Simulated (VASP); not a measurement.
VASP runs on Ga4ScV2 (space group I4/mmm) share one base input (LDA (Ceperley-Alder, Perdew-Zunger), plane waves, VASP's LDA PAW potentials (set 64)) and change the settings named in each case.

KPOINTS:
```
Regular mesh
0
gamma
 5 5 5
0 0 0
```

**INCAR**
```
# general
SYSTEM  = Sc(VGa2)2
PREC    = Accurate
ENCUT   = 300
LREAL   = .FALSE.
LASPH   = .TRUE.   # aspherical one-centre terms

# electronic loop
EDIFF   = 1E-6
NELM    = 100
ALGO    = Normal   # blocked Davidson
LMAXMIX = 4   # l cut-off of mixed one-centre charges

# smearing
ISMEAR  = 0
SIGMA   = 0.05   # width (eV)

# ions
ISIF    = 2

# output
LWAVE   = .FALSE.
LCHARG  = .FALSE.
```

POSCAR:
```
Sc(VGa2)2
5.2399240
 -0.6158801158   0.6158801158   0.4913076984
  0.6158801158  -0.6158801158   0.4913076984
  0.6158801158   0.6158801158  -0.4913076984
Sc V Ga
1 2 4
direct
  0.0000000000   0.0000000000   0.0000000000
  0.7500000000   0.2500000000   0.5000000000
  0.2500000000   0.7500000000   0.5000000000
  0.3008700000   0.3008700000   0.6017400000
  0.6991300000   0.6991300000   0.3982600000
  0.3008700000   0.6991300000   0.0000000000
  0.6991300000   0.3008700000   0.0000000000
```

POTCAR, in this order: Sc_sv V_sv Ga_d (LDA.64 set). Program: vasp_std.

```csv
change,E(σ→0) (eV/atom),pressure (GPa),largest force (eV/Å),−TS (eV)
base run,-6.3301,-6.50,0.088,-0.0079
"GGA = PS, POTCAR Sc_sv V_sv Ga_d (PBE.64 set)",-6.0743,-2.50,0.058,-0.0078
"GGA_COMPAT = .FALSE., LNONCOLLINEAR = .TRUE., LSORBIT = .TRUE., MAGMOM = 0.0 0.0 0.0 0.0 0.0 0.0 0.0 0.0 0.0 0.0 0.0 0.0 0.0 0.0 0.0 0.0 0.0 0.0 0.0 0.0 0.0, program vasp_ncl",-6.3372,-6.52,0.087,-0.0079
KPOINTS 2×2×2 Γ-centred mesh,-6.3870,-6.04,0.334,-0.0112
```
 Energies of different potentials or functionals have different zeros.  At 300 eV the pressure can carry a Pulay error.

Left out are runs that ran out of time, are held back, or changed the cell or the kind of run, fixed moments of cells without a moment, rows past the twelfth, gaps on odd meshes, pressures of charged cells and columns that move by less than the noise.

The structure comes from a computed database's Ga4ScV2 entry (I4/mmm); how it stands against other phases isn't given here. The cell was not relaxed at this level, forces remain on its atoms.
